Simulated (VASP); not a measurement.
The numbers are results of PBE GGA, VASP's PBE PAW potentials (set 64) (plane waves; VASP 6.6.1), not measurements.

The input files of a VASP run:

### INCAR
```
SYSTEM = CdI2
ENCUT = 300
LASPH = .TRUE.
LCHARG = .FALSE.
ISMEAR = -1
NELM = 100
LREAL = Auto
LWAVE = .FALSE.
GGA = PE   # PBE
SIGMA = 0.05
NBANDS = 110
LMAXMIX = 4   # l cut-off of mixed one-centre charges
ALGO = Normal
ISIF = 2   # forces and stress, cell fixed
EDIFF = 1E-6
PREC = Accurate
```

**KPOINTS**
```
Automatic
0
G
  5 5 1
```

**POSCAR**
```
CdI2
4.2592720
  1.0000000000   0.0000000000   0.0000000000
 -0.5000000000   0.8660254616   0.0000000000
  0.0000000000   0.0000000000  10.1113556495
Cd I
6 12
direct
  0.3333330000   0.6666670000   0.2500000000
  0.6666670000   0.3333330000   0.7500000000
  0.0000000000   0.0000000000   0.4167000000
  0.0000000000   0.0000000000   0.5833000000
  0.0000000000   0.0000000000   0.0834000000
  0.0000000000   0.0000000000   0.9166000000
  0.6666670000   0.3333330000   0.3771000000
  0.3333330000   0.6666670000   0.6229000000
  0.3333330000   0.6666670000   0.1231000000
  0.6666670000   0.3333330000   0.8769000000
  0.3333330000   0.6666670000   0.9564000000
  0.6666670000   0.3333330000   0.0436000000
  0.6666670000   0.3333330000   0.5437000000
  0.3333330000   0.6666670000   0.4563000000
  0.3333330000   0.6666670000   0.7897000000
  0.6666670000   0.3333330000   0.2103000000
  0.0000000000   0.0000000000   0.7104000000
  0.0000000000   0.0000000000   0.2896000000
```

POTCAR, in this order: Cd I (PBE.64 set). Program: vasp_std.

What VASP printed:

OUTCAR:
```
 ion  position               nearest neighbor table
   1  0.333  0.667  0.250-  18 2.99  18 2.99  18 2.99  16 3.00  16 3.00  16 3.00
   2  0.667  0.333  0.750-  17 2.99  17 2.99  17 2.99  15 3.00  15 3.00  15 3.00
   3  0.000  0.000  0.417-   7 2.99  14 2.99   7 2.99  14 2.99   7 2.99  14 2.99
   4  0.000  0.000  0.583-   8 2.99  13 2.99  13 2.99   8 2.99  13 2.99   8 2.99
   5  0.000  0.000  0.083-   9 3.00   9 3.00   9 3.00  12 3.00  12 3.00  12 3.00
   6  0.000  0.000  0.917-  10 3.00  10 3.00  10 3.00  11 3.00  11 3.00  11 3.00
   7  0.667  0.333  0.377-   3 2.99   3 2.99   3 2.99
   8  0.333  0.667  0.623-   4 2.99   4 2.99   4 2.99
   9  0.333  0.667  0.123-   5 3.00   5 3.00   5 3.00
  10  0.667  0.333  0.877-   6 3.00   6 3.00   6 3.00
  11  0.333  0.667  0.956-   6 3.00   6 3.00   6 3.00
  12  0.667  0.333  0.044-   5 3.00   5 3.00   5 3.00
  13  0.667  0.333  0.544-   4 2.99   4 2.99   4 2.99
  14  0.333  0.667  0.456-   3 2.99   3 2.99   3 2.99
  15  0.333  0.667  0.790-   2 3.00   2 3.00   2 3.00
  16  0.667  0.333  0.210-   1 3.00   1 3.00   1 3.00
  17  0.000  0.000  0.710-   2 2.99   2 2.99   2 2.99
  18  0.000  0.000  0.290-   1 2.99   1 2.99   1 2.99
  LATTYP: Found a hexagonal cell.
 ALAT       =     4.2592720000
 C/A-ratio  =    10.1113556495
 Subroutine PRICEL returns:
 Original cell was already a primitive cell.
 Subroutine GETGRP returns: Found 12 space group operations
The static configuration has the point symmetry D_3d.
The dynamic configuration has the point symmetry D_3d.
 Subroutine INISYM returns: Found 12 space group operations
 Subroutine IBZKPT returns following result:
 Found      5 irreducible k-points:

 Following reciprocal coordinates:
            Coordinates               Weight
  0.000000  0.000000  0.000000      1.000000
  0.200000  0.000000  0.000000      6.000000
  0.400000  0.000000  0.000000      6.000000
  0.200000  0.200000  0.000000      6.000000
  0.400000  0.200000  0.000000      6.000000
   k-points           NKPTS =      5   k-points in BZ     NKDIM =      5   number of bands    NBANDS=    110
   number of dos      NEDOS =    301   number of ions     NIONS =     18
...
```

File OSZICAR:
```
       N       E                     dE             d eps       ncg     rms          rms(c)
DAV:   1     0.778475187757E+03    0.77848E+03   -0.48767E+04  1132   0.781E+02
DAV:   2     0.187558418992E+02   -0.75972E+03   -0.73131E+03  1334   0.218E+02
DAV:   3    -0.339626339539E+02   -0.52718E+02   -0.52396E+02  1272   0.557E+01
DAV:   4    -0.351106541690E+02   -0.11480E+01   -0.11473E+01  1360   0.820E+00
DAV:   5    -0.351240781711E+02   -0.13424E-01   -0.13423E-01  1282   0.104E+00    0.165E+01
DAV:   6    -0.332369220312E+02    0.18872E+01   -0.26220E+00  1192   0.773E+00    0.139E+01
DAV:   7    -0.331808183820E+02    0.56104E-01   -0.21886E+00  1200   0.415E+00    0.184E+00
DAV:   8    -0.330704018591E+02    0.11042E+00   -0.45689E-01  1166   0.289E+00    0.212E+00
DAV:   9    -0.330713786625E+02   -0.97680E-03   -0.29063E-02  1240   0.394E-01    0.155E+00
DAV:  10    -0.330713767424E+02    0.19201E-05   -0.60490E-03  1218   0.323E-01    0.861E-01
DAV:  11    -0.330689363624E+02    0.24404E-02   -0.27492E-03  1192   0.175E-01    0.411E-01
DAV:  12    -0.330686743566E+02    0.26201E-03   -0.13116E-03  1200   0.892E-02    0.112E-01
DAV:  13    -0.330686506486E+02    0.23708E-04   -0.65994E-05  1384   0.197E-02    0.552E-02
DAV:  14    -0.330686341437E+02    0.16505E-04   -0.15442E-04  1168   0.436E-02    0.463E-02
DAV:  15    -0.330686341908E+02   -0.47117E-07   -0.12184E-05  1208   0.113E-02    0.455E-02
DAV:  16    -0.330686319557E+02    0.22352E-05   -0.16279E-06   800   0.390E-03    0.312E-02
DAV:  17    -0.330686303846E+02    0.15711E-05   -0.15515E-06   792   0.294E-03    0.149E-02
DAV:  18    -0.330686300021E+02    0.38247E-06   -0.10774E-06   696   0.288E-03
   1 F= -.33068630E+02 E0= -.33068630E+02  d E =-.534498E-10
```

**OUTCAR**
```
------------------------ aborting loop because EDIFF is reached ----------------------------------------
  FORCE on cell =-STRESS in cart. coord.  units (eV):
  Direction    XX          YY          ZZ          XY          YZ          ZX
  --------------------------------------------------------------------------------------
  Total        6.4575998      6.4576007      5.5757971      0.0000000      0.0000000      0.0000000
  in kB       15.2909876     15.2909896     13.2029619      0.0000000      0.0000000      0.0000000
  external PRESSURE =      14.5949797 kB  Pullay stress =       0.0000000 kB
  volume of cell :      676.62
      direct lattice vectors                 reciprocal lattice vectors
     4.259272000  0.000000000  0.000000000     0.234781906  0.135551388  0.000000000
    -2.129636000  3.688638000  0.000000000     0.000000000  0.271102776  0.000000000
     0.000000000  0.000000000 43.067014000     0.000000000  0.000000000  0.023219627
  FREE ENERGIE OF THE ION-ELECTRON SYSTEM (eV)
  ---------------------------------------------------
  free  energy   TOTEN  =       -33.0686300021 eV

  energy  without entropy=      -33.0686300020  energy(sigma->0) =      -33.06863000
```
(Selected blocks of OUTCAR.)

At this cut-off the stress carries a Pulay error, which pulls relaxed volumes low.

The structure comes from a computed database's CdI2 entry; how it stands against other phases isn't given here. The cell was not relaxed at this level. The run is one of a series of settings (NBANDS = 110 against the base run), some of them coarse on purpose.
